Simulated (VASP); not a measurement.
Input of a VASP 6.6.1 run:

The input INCAR:

```
PREC = Accurate
ENCUT = 520
EDIFF = 1E-6
ISMEAR = 0
SIGMA = 0.05
LREAL = False
LASPH = True
NELM = 100
ALGO = Normal
ISIF = 2
LWAVE = False
LCHARG = True
GGA = PE
LELF = True
LVHAR = True
NBANDS = 30
```

Contents of KPOINTS:

```
Automatic mesh
0
Gamma
  5 7 4
```

File POSCAR:

```
AlZnF4
1.0
    4.0561610000      0.0000000000      0.0000000000
    0.0000000000      2.6484470000      0.0000000000
    0.1934970000      0.0000000000      4.2610300000
Al Zn F
1 1 4
Direct
    0.0000000000      0.0000000000      0.0000000000
    0.5000000000      0.5000000000      0.5000000000
    0.6900000000      0.0000000000      0.3300000000
    0.3100000000      0.0000000000      0.6700000000
    0.7740000000      0.5000000000      0.8140000000
    0.2260000000      0.5000000000      0.1860000000
```

Potentials or basis: VASP PAW PBE potentials, release 64 (Al, Zn, F).

Command:

```console
$ cat potpaw_PBE.64/Al/POTCAR potpaw_PBE.64/Zn/POTCAR potpaw_PBE.64/F/POTCAR > POTCAR
$ mpirun -np 1 vasp_std > vasp.out
```

Problem. Estimate the band gap on the k mesh.

Solution. None (metal or under the smearing width).

Problem. What does it give for the largest force?

Solution. 9.930 eV/Å.

Problem. Estimate the pressure.

Solution. 153.3 GPa.

Forces in eV/Å, atoms in the order of the input:
```
Al   0.000  0.000  0.000
Zn   0.000  0.000  0.000
F    7.296  0.000 -6.736
F   -7.296  0.000  6.736
F    1.794  0.000  2.415
F   -1.794  0.000 -2.415
```

Caveat: the k mesh is coarse (spacing up to 0.37 Å⁻¹), so the values aren't converged; the pressure on the cell as given is tens of GPa; an odd number of electrons without spin polarisation forces a metal; a magnetic or distorted state may lie lower.

Cost: the PBE single point behind this (6 atoms in its input) took 22 s (wall time) on one MPI rank of Intel Xeon 6975P-C (Granite Rapids). The host was shared, so the time is rough.
